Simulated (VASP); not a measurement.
These are r2SCAN meta-GGA, VASP's PBE PAW potentials (set 64) (plane waves; VASP 6.6.1) values and carry that method's errors.

VASP ran on this input.

**INCAR**
```
EDIFFG = -0.02
ISIF = 3   # ions, shape and volume
ENCUT = 520   # plane-wave cut-off (eV)
ISMEAR = 0   # Gaussian
IBRION = 2   # conjugate gradients
LMIXTAU = .TRUE.
LREAL = .FALSE.   # projection in real space or not
NSW = 60
ALGO = Normal   # blocked Davidson
EDIFF = 1E-6   # SCF stop (eV)
LCHARG = .FALSE.
LWAVE = .FALSE.
LMAXMIX = 4   # l cut-off of mixed one-centre charges
SIGMA = 0.05   # width (eV)
LASPH = .TRUE.   # aspherical one-centre terms
NELM = 100   # most electronic steps
SYSTEM = SnS2
METAGGA = R2SCAN
PREC = Accurate
```

File KPOINTS:
```
Automatic mesh
0
Gamma
6 6 4
0 0 0
```

**POSCAR**
```
SnS2
1
    1.8299694543    -3.1696003497     0.0000000000
    1.8299694543     3.1696003497    -0.0000000000
   -0.0000000000     0.0000000000     5.9088544401
Sn S
1 2
Direct
  0.0000000000   0.0000000000   0.0000000000
  0.3333330000   0.6666670000   0.2487271819
  0.6666670000   0.3333330000   0.7512728181
```

POTCAR, in this order: Sn_d S (PBE.64 set). Program: vasp_std.

Output of the run:

**OSZICAR**
```
...
DAV:   8    -0.422138595472E+02    0.11389E-05   -0.17734E-08   417   0.147E-03    0.152E-04
DAV:   9    -0.422138604915E+02   -0.94430E-06   -0.91687E-09   417   0.120E-03
   3 F= -.42213860E+02 E0= -.42213860E+02  d E =-.324068E-02
       N       E                     dE             d eps       ncg     rms          rms(c)
DAV:   1    -0.422168946015E+02   -0.30351E-02   -0.34632E-01   821   0.503E+00    0.353E-01
DAV:   2    -0.422169788791E+02   -0.84278E-04   -0.18021E-02  1023   0.125E+00    0.153E-01
DAV:   3    -0.422169315635E+02    0.47316E-04   -0.10511E-03  1000   0.456E-01    0.976E-02
DAV:   4    -0.422167871147E+02    0.14445E-03   -0.46859E-04  1212   0.273E-01    0.359E-02
DAV:   5    -0.422168011892E+02   -0.14075E-04   -0.60714E-05   862   0.889E-02    0.192E-02
DAV:   6    -0.422167766534E+02    0.24536E-04   -0.38368E-05   855   0.678E-02    0.118E-02
DAV:   7    -0.422168027674E+02   -0.26114E-04   -0.16102E-05   843   0.414E-02    0.451E-03
DAV:   8    -0.422167951478E+02    0.76195E-05   -0.10562E-06   728   0.115E-02    0.272E-03
DAV:   9    -0.422168017087E+02   -0.65609E-05   -0.77979E-07   543   0.819E-03    0.642E-04
DAV:  10    -0.422167954306E+02    0.62781E-05   -0.49548E-07   455   0.698E-03    0.345E-04
DAV:  11    -0.422167968310E+02   -0.14005E-05   -0.49031E-08   423   0.234E-03    0.317E-04
DAV:  12    -0.422167965176E+02    0.31346E-06   -0.10978E-08   423   0.102E-03
   4 F= -.42216797E+02 E0= -.42216797E+02  d E =-.293603E-02
       N       E                     dE             d eps       ncg     rms          rms(c)
DAV:   1    -0.422182053242E+02   -0.14085E-02   -0.56549E-01   821   0.643E+00    0.455E-01
DAV:   2    -0.422184087111E+02   -0.20339E-03   -0.29433E-02  1007   0.160E+00    0.198E-01
DAV:   3    -0.422183479873E+02    0.60724E-04   -0.17232E-03   998   0.579E-01    0.125E-01
DAV:   4    -0.422181107100E+02    0.23728E-03   -0.79707E-04  1187   0.362E-01    0.458E-02
DAV:   5    -0.422181266274E+02   -0.15917E-04   -0.11101E-04   861   0.118E-01    0.235E-02
DAV:   6    -0.422180998419E+02    0.26786E-04   -0.70259E-05   845   0.919E-02    0.155E-02
DAV:   7    -0.422181356799E+02   -0.35838E-04   -0.23358E-05   825   0.494E-02    0.587E-03
DAV:   8    -0.422181253208E+02    0.10359E-04   -0.16591E-06   832   0.145E-02    0.327E-03
DAV:   9    -0.422181348412E+02   -0.95204E-05   -0.14558E-06   710   0.114E-02    0.111E-03
DAV:  10    -0.422181269312E+02    0.79100E-05   -0.83275E-07   579   0.922E-03    0.477E-04
DAV:  11    -0.422181287305E+02   -0.17993E-05   -0.77537E-08   420   0.303E-03    0.415E-04
DAV:  12    -0.422181282928E+02    0.43763E-06   -0.19590E-08   420   0.142E-03
   5 F= -.42218128E+02 E0= -.42218128E+02  d E =-.426780E-02
       N       E                     dE             d eps       ncg     rms          rms(c)
DAV:   1    -0.422309403511E+02   -0.12812E-01   -0.71638E-01   878   0.856E+00    0.702E-01
DAV:   2    -0.422245908150E+02    0.63495E-02   -0.44275E-02  1025   0.260E+00    0.368E-01
DAV:   3    -0.422214729846E+02    0.31178E-02   -0.59033E-03  1019   0.110E+00    0.201E-01
DAV:   4    -0.422210144377E+02    0.45855E-03   -0.19897E-03  1143   0.556E-01    0.728E-02
DAV:   5    -0.422210433782E+02   -0.28941E-04   -0.47852E-04   844   0.239E-01    0.404E-02
DAV:   6    -0.422210490642E+02   -0.56860E-05   -0.19349E-04   825   0.157E-01    0.172E-02
DAV:   7    -0.422210766934E+02   -0.27629E-04   -0.75563E-05   829   0.920E-02    0.559E-03
DAV:   8    -0.422210834166E+02   -0.67232E-05   -0.55034E-06   908   0.270E-02    0.352E-03
DAV:   9    -0.422210798126E+02    0.36040E-05   -0.11052E-06   668   0.131E-02    0.159E-03
DAV:  10    -0.422210831826E+02   -0.33700E-05   -0.76269E-07   580   0.107E-02    0.511E-04
DAV:  11    -0.422210817287E+02    0.14539E-05   -0.21436E-07   420   0.448E-03    0.175E-04
DAV:  12    -0.422210821573E+02   -0.42855E-06   -0.26773E-08   417   0.146E-03
   6 F= -.42221082E+02 E0= -.42221082E+02  d E =-.295386E-02
       N       E                     dE             d eps       ncg     rms          rms(c)
DAV:   1    -0.422838214547E+02   -0.62740E-01   -0.44367E+00   878   0.215E+01    0.178E+00
DAV:   2    -0.422474534613E+02    0.36368E-01   -0.27707E-01  1025   0.627E+00    0.923E-01
DAV:   3    -0.422287973752E+02    0.18656E-01   -0.32137E-02  1019   0.246E+00    0.523E-01
DAV:   4    -0.422251815163E+02    0.36159E-02   -0.13343E-02  1132   0.145E+00    0.157E-01
DAV:   5    -0.422251760929E+02    0.54234E-05   -0.32393E-03   826   0.618E-01    0.791E-02
DAV:   6    -0.422254888220E+02   -0.31273E-03   -0.12786E-03   823   0.393E-01    0.415E-02
DAV:   7    -0.422256238504E+02   -0.13503E-03   -0.30545E-04   869   0.187E-01    0.110E-02
DAV:   8    -0.422256420279E+02   -0.18178E-04   -0.21698E-05   961   0.555E-02    0.897E-03
DAV:   9    -0.422256323287E+02    0.96993E-05   -0.72849E-06   873   0.319E-02    0.526E-03
DAV:  10    -0.422256420546E+02   -0.97259E-05   -0.51524E-06   833   0.259E-02    0.136E-03
DAV:  11    -0.422256385047E+02    0.35498E-05   -0.16040E-06   684   0.126E-02    0.526E-04
DAV:  12    -0.422256396596E+02   -0.11549E-05   -0.13795E-07   432   0.375E-03    0.418E-04
DAV:  13    -0.422256392645E+02    0.39517E-06   -0.18342E-08   418   0.137E-03
   7 F= -.42225639E+02 E0= -.42225639E+02  d E =-.751097E-02
       N       E                     dE             d eps       ncg     rms          rms(c)
DAV:   1    -0.424344691627E+02   -0.20883E+00   -0.17272E+01   878   0.431E+01    0.370E+00
DAV:   2    -0.423108211276E+02    0.12365E+00   -0.11014E+00  1024   0.123E+01    0.185E+00
DAV:   3    -0.422440658674E+02    0.66755E-01   -0.10325E-01  1010   0.413E+00    0.113E+00
DAV:   4    -0.422232575660E+02    0.20808E-01   -0.62208E-02  1119   0.303E+00    0.269E-01
DAV:   5    -0.422216568741E+02    0.16007E-02   -0.14263E-02   846   0.131E+00    0.131E-01
DAV:   6    -0.422249143860E+02   -0.32575E-02   -0.55501E-03   824   0.805E-01    0.842E-02
DAV:   7    -0.422254498361E+02   -0.53545E-03   -0.10140E-03   827   0.349E-01    0.207E-02
DAV:   8    -0.422255362166E+02   -0.86381E-04   -0.13011E-04   913   0.128E-01    0.178E-02
DAV:   9    -0.422255085119E+02    0.27705E-04   -0.69392E-05   865   0.920E-02    0.993E-03
DAV:  10    -0.422255409682E+02   -0.32456E-04   -0.50296E-05   834   0.692E-02    0.369E-03
DAV:  11    -0.422255351376E+02    0.58306E-05   -0.87576E-06   843   0.268E-02    0.121E-03
DAV:  12    -0.422255398152E+02   -0.46776E-05   -0.16957E-06   710   0.120E-02    0.137E-03
DAV:  13    -0.422255391511E+02    0.66409E-06   -0.10211E-07   526   0.301E-03
   8 F= -.42225539E+02 E0= -.42225539E+02  d E =-.741086E-02
       N       E                     dE             d eps       ncg     rms          rms(c)
DAV:   1    -0.422828080622E+02   -0.57268E-01   -0.37698E+00   885   0.186E+01    0.158E+00
DAV:   2    -0.422419376609E+02    0.40870E-01   -0.22958E-01   983   0.560E+00    0.793E-01
DAV:   3    -0.422282204180E+02    0.13717E-01   -0.36397E-02  1071   0.262E+00    0.428E-01
DAV:   4    -0.422253590132E+02    0.28614E-02   -0.10347E-02  1058   0.120E+00    0.209E-01
DAV:   5    -0.422267922288E+02   -0.14332E-02   -0.22165E-03   827   0.529E-01    0.143E-01
DAV:   6    -0.422258904107E+02    0.90182E-03   -0.91459E-04   837   0.360E-01    0.549E-02
DAV:   7    -0.422267989758E+02   -0.90857E-03   -0.10622E-03   825   0.338E-01    0.201E-02
DAV:   8    -0.422268067854E+02   -0.78096E-05   -0.48520E-05   882   0.747E-02    0.116E-02
DAV:   9    -0.422268148379E+02   -0.80526E-05   -0.11286E-05   894   0.383E-02    0.238E-03
DAV:  10    -0.422268121842E+02    0.26537E-05   -0.14759E-05   840   0.365E-02    0.316E-03
DAV:  11    -0.422268156062E+02   -0.34219E-05   -0.25806E-06   696   0.140E-02    0.159E-03
DAV:  12    -0.422268145307E+02    0.10754E-05   -0.33946E-07   557   0.540E-03    0.125E-03
DAV:  13    -0.422268154231E+02   -0.89232E-06   -0.21067E-07   444   0.417E-03
   9 F= -.42226815E+02 E0= -.42226815E+02  d E =-.868713E-02
```

### OUTCAR
```
------------------------ aborting loop because EDIFF is reached ----------------------------------------
  FORCE on cell =-STRESS in cart. coord.  units (eV):
  Direction    XX          YY          ZZ          XY          YZ          ZX
  --------------------------------------------------------------------------------------
  Total        0.0534663      0.0534663     -0.0140283     -0.0000000      0.0000000      0.0000000
  in kB        1.1755167      1.1755169     -0.3084283     -0.0000000      0.0000000      0.0000000
  external PRESSURE =       0.6808684 kB  Pullay stress =       0.0000000 kB
  volume of cell :       72.87
      direct lattice vectors                 reciprocal lattice vectors
     1.835423421 -3.179046900  0.000000000     0.272416705 -0.157279844 -0.000000000
     1.835423421  3.179046900 -0.000000000     0.272416705  0.157279844  0.000000000
     0.000000000 -0.000000000  6.244511484     0.000000000  0.000000000  0.160140630
 POSITION                                       TOTAL-FORCE (eV/Angst)
 -----------------------------------------------------------------------------------
      0.00000     -0.00000      0.00000         0.000000     -0.000000      0.000000
      1.83542      1.05968      1.46247         0.000000     -0.000000     -0.004290
      1.83542     -1.05968      4.78205        -0.000000      0.000000      0.004290
 -----------------------------------------------------------------------------------
    total drift:                               -0.000000      0.000000      0.000000
  FREE ENERGIE OF THE ION-ELECTRON SYSTEM (eV)
  ---------------------------------------------------
  free  energy   TOTEN  =       -42.2268154231 eV

  energy  without entropy=      -42.2268154231  energy(sigma->0) =      -42.22681542

 reached required accuracy - stopping structural energy minimisation
```
(Selected blocks of OUTCAR.)

**CONTCAR**
```
SnS2
   1.00000000000000
     1.8354234212106630   -3.1790468997568770    0.0000000000000001
     1.8354234212106630    3.1790468997568770   -0.0000000000000001
     0.0000000000000000   -0.0000000000000001    6.2445114841342262
  Sn              S
     1     2
Direct
     0.0000000000000000    0.0000000000000000    0.0000000000000000
     0.3333330000000032    0.6666669999999968    0.2342000724070615
     0.6666669999999968    0.3333330000000032    0.7657999275929385
```

OUTCAR:
```
 val. band max:        3.4709994252   @ k =   0.1667   0.0000   0.0000

 cond. band min:       5.4016316365   @ k =   0.5000   0.0000   0.5000


 Fermi energy:         3.7210060053

 k-point     1 :       0.0000    0.0000    0.0000
  band No.  band energies     occupation
      1     -17.9416      2.00000
      2     -17.9416      2.00000
      3     -17.8769      2.00000
      4     -17.8548      2.00000
      5     -17.8547      2.00000
      6     -10.5793      2.00000
      7      -8.6243      2.00000
      8      -1.7490      2.00000
      9       2.9435      2.00000
     10       2.9436      2.00000
     11       3.2919      2.00000
     12       3.2919      2.00000
     13       3.3762      2.00000
     14       6.0271      0.00000
     15       7.8007      0.00000
     16       9.4382      0.00000
     17       9.4382      0.00000

 k-point     2 :       0.1667    0.0000    0.0000
  band No.  band energies     occupation
      1     -17.9621      2.00000
      2     -17.9292      2.00000
      3     -17.8684      2.00000
      4     -17.8594      2.00000
      5     -17.8509      2.00000
      6     -10.2691      2.00000
      7      -8.4106      2.00000
      8      -1.7583      2.00000
      9       1.1701      2.00000
     10       2.2188      2.00000
     11       2.2982      2.00000
     12       3.3752      2.00000
     13       3.4710      2.00000
     14       6.8267      0.00000
     15       8.5951      0.00000
     16       9.6532      0.00000
     17      10.0053      0.00000

 k-point     3 :       0.3333    0.0000    0.0000
  band No.  band energies     occupation
      1     -18.0071      2.00000
      2     -17.9143      2.00000
      3     -17.8813      2.00000
      4     -17.8345      2.00000
      5     -17.8328      2.00000
      6      -9.4301      2.00000
      7      -8.0203      2.00000
      8      -2.5293      2.00000
      9      -0.3113      2.00000
     10       1.1154      2.00000
     11       1.3922      2.00000
...
```

Energy and stress use the plane-wave basis of the starting cell. Unless said otherwise, spin-orbit coupling is left out, though it shifts the bands of the heavy elements here.

The compound is SnS2 in the 1T layered structure. This run relaxes it. Symmetry was kept, so distortions that lower it aren't found. The start is the result of an earlier pass.
